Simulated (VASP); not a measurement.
These are PBEsol GGA, VASP's PBE PAW potentials (set 64) (plane waves; VASP) values and carry that method's errors.

Input for VASP

INCAR:
```
# general
SYSTEM  = NiSbS
PREC    = Accurate
ENCUT   = 400
LREAL   = F   # projection in real space or not
LASPH   = T
ICHARG  = 11   # fixed density

# electronic loop
EDIFF   = 1E-7
NELM    = 100   # most electronic steps
ALGO    = Normal
LMAXMIX = 4   # l cut-off of mixed one-centre charges

# smearing
ISMEAR  = 0   # Gaussian
SIGMA   = 0.05

# functional
GGA     = PS

# output
LWAVE   = F
LCHARG  = F
LORBIT  = 11
```

POSCAR:
```
NiSbS
5.8549680
  0.9999999684   0.0000000000   0.0000000000
  0.0000000000   0.9999999684   0.0000000000
  0.0000000000   0.0000000000   0.9999999684
Ni Sb S
4 4 4
direct
  0.9781549401   0.9781549401   0.9781549401
  0.4781549401   0.5218450599   0.0218450599
  0.0218450599   0.4781549401   0.5218450599
  0.5218450599   0.0218450599   0.4781549401
  0.6319387534   0.6319387534   0.6319387534
  0.1319387534   0.8680612466   0.3680612466
  0.3680612466   0.1319387534   0.8680612466
  0.8680612466   0.3680612466   0.1319387534
  0.3796894204   0.3796894204   0.3796894204
  0.8796894204   0.1203105796   0.6203105796
  0.6203105796   0.8796894204   0.1203105796
  0.1203105796   0.6203105796   0.8796894204
```

**KPOINTS**
```
k-points along high-symmetry lines
12
Line-mode
Reciprocal
  0.000000   0.000000   0.000000 ! GAMMA
  0.000000   0.500000   0.000000 ! X

  0.000000   0.500000   0.000000 ! X
  0.500000   0.500000   0.000000 ! M

  0.500000   0.500000   0.000000 ! M
  0.000000   0.000000   0.000000 ! GAMMA

  0.000000   0.000000   0.000000 ! GAMMA
  0.500000   0.500000   0.500000 ! R

  0.500000   0.500000   0.500000 ! R
  0.000000   0.500000   0.000000 ! X

  0.500000   0.500000   0.500000 ! R
  0.500000   0.500000   0.000000 ! M

  0.500000   0.500000   0.000000 ! M
  0.500000   0.000000   0.000000 ! X_1
```

POTCAR, in this order: Ni Sb S (PBE.64 set). Program: vasp_std. Read from the step before: CHGCAR.

What VASP printed:

File OUTCAR:
```
 ion  position               nearest neighbor table
   1  0.978  0.978  0.978-  10 2.33  11 2.33  12 2.33   6 2.54   7 2.54   8 2.54
   2  0.478  0.522  0.022-   9 2.33  11 2.33  12 2.33   5 2.54   7 2.54   8 2.54
   3  0.022  0.478  0.522-   9 2.33  10 2.33  12 2.33   5 2.54   6 2.54   8 2.54
   4  0.522  0.022  0.478-   9 2.33  10 2.33  11 2.33   5 2.54   6 2.54   7 2.54
   5  0.632  0.632  0.632-   2 2.54   3 2.54   4 2.54   9 2.56  10 3.21  11 3.21  12 3.21   7 3.59
                             8 3.59   6 3.59   8 3.59   7 3.59   6 3.59
   6  0.132  0.868  0.368-   1 2.54   3 2.54   4 2.54  10 2.56   9 3.21  11 3.21  12 3.21   7 3.59
                             8 3.59   5 3.59   7 3.59   8 3.59   5 3.59
   7  0.368  0.132  0.868-   1 2.54   2 2.54   4 2.54  11 2.56  10 3.21   9 3.21  12 3.21   6 3.59
                             8 3.59   5 3.59   6 3.59   5 3.59   8 3.59
   8  0.868  0.368  0.132-   1 2.54   2 2.54   3 2.54  12 2.56  10 3.21  11 3.21   9 3.21   6 3.59
                             7 3.59   5 3.59   5 3.59   6 3.59   7 3.59
   9  0.380  0.380  0.380-   2 2.33   3 2.33   4 2.33   5 2.56   6 3.21   7 3.21   8 3.21
  10  0.880  0.120  0.620-   1 2.33   3 2.33   4 2.33   6 2.56   5 3.21   7 3.21   8 3.21
  11  0.620  0.880  0.120-   1 2.33   2 2.33   4 2.33   7 2.56   6 3.21   5 3.21   8 3.21
  12  0.120  0.620  0.880-   1 2.33   2 2.33   3 2.33   8 2.56   6 3.21   7 3.21   5 3.21
  LATTYP: Found a simple cubic cell.
 ALAT       =     5.8549678147
 Subroutine PRICEL returns:
 Original cell was already a primitive cell.
 Subroutine GETGRP returns: Found 12 space group operations
The static configuration has the point symmetry C_3 .
 The point group associated with its full space group is T   .
The dynamic configuration has the point symmetry C_3 .
...
```

File OSZICAR:
```
       N       E                     dE             d eps       ncg     rms          rms(c)
DAV:   1     0.576745560055E+03    0.57675E+03   -0.29332E+04  8400   0.139E+03
DAV:   2     0.430286809103E+01   -0.57244E+03   -0.55676E+03  8954   0.352E+02
DAV:   3    -0.615564175019E+02   -0.65859E+02   -0.63348E+02  9818   0.130E+02
DAV:   4    -0.653420657031E+02   -0.37856E+01   -0.37398E+01  9840   0.306E+01
DAV:   5    -0.655018428038E+02   -0.15978E+00   -0.15952E+00 11376   0.636E+00
DAV:   6    -0.655059385930E+02   -0.40958E-02   -0.40941E-02 10700   0.930E-01
DAV:   7    -0.655060838773E+02   -0.14528E-03   -0.14526E-03 11862   0.167E-01
DAV:   8    -0.655060865444E+02   -0.26670E-05   -0.26664E-05 10884   0.197E-02
DAV:   9    -0.655060866555E+02   -0.11115E-06   -0.11198E-06  8436   0.335E-03
DAV:  10    -0.655060866589E+02   -0.33706E-08   -0.36202E-08  6304   0.887E-04
   1 F= -.65506087E+02 E0= -.65503903E+02  d E =-.436741E-02
```

**OUTCAR**
```
 val. band max:        9.2451468975   @ k =   0.3182   0.3182   0.0000

 cond. band min:       9.2850010107   @ k =   0.5000   0.3182   0.0000



 k-point     1 :       0.0000    0.0000    0.0000
  band No.  band energies     occupation
      1      -6.0491      2.00000
      2      -4.3244      2.00000
      3      -4.3244      2.00000
      4      -4.3244      2.00000
      5      -0.5618      2.00000
      6      -0.5618      2.00000
      7      -0.5618      2.00000
      8       0.1764      2.00000
      9       3.0261      2.00000
     10       3.0261      2.00000
     11       3.0261      2.00000
     12       3.9940      2.00000
     13       3.9940      2.00000
     14       3.9940      2.00000
     15       4.3490      2.00000
     16       4.3490      2.00000
     17       4.6616      2.00000
     18       4.6616      2.00000
     19       4.6616      2.00000
     20       5.5787      2.00000
     21       5.5787      2.00000
     22       5.5787      2.00000
     23       5.8985      2.00000
     24       6.1120      2.00000
     25       6.1120      2.00000
     26       6.9611      2.00000
     27       6.9611      2.00000
     28       6.9611      2.00000
     29       7.1650      2.00000
     30       7.1650      2.00000
     31       7.1650      2.00000
     32       7.2155      2.00000
     33       7.2155      2.00000
     34       7.4134      2.00000
     35       7.5131      2.00000
     36       7.5131      2.00000
     37       7.5131      2.00000
     38       7.9646      2.00000
     39       7.9646      2.00000
     40       7.9646      2.00000
     41       8.7414      2.00000
     42       8.7414      2.00000
     43       8.7414      2.00000
     44       9.9786      0.00000
     45      10.9250      0.00000
     46      10.9250      0.00000
     47      10.9250      0.00000
     48      12.1509      0.00000
     49      12.1509      0.00000
     50      12.8679      0.00000

 k-point     2 :       0.0000    0.0455    0.0000
...
```

The density is held fixed in this step, so its total energy and stress have no physical meaning. Unless said otherwise, spin-orbit coupling is left out, though it shifts the bands of the heavy elements here.

The compound is NiSbS in the sg198 structure. It was relaxed first. It comes out as a metal: its 84 valence electrons would fill 42 bands, yet 43 are occupied at Γ. The printed valence band maximum and conduction band minimum are therefore only the highest filled and lowest empty levels among the sampled k-points, and their difference is no band gap. The run is not spin-polarised, so no magnetic state was tried.
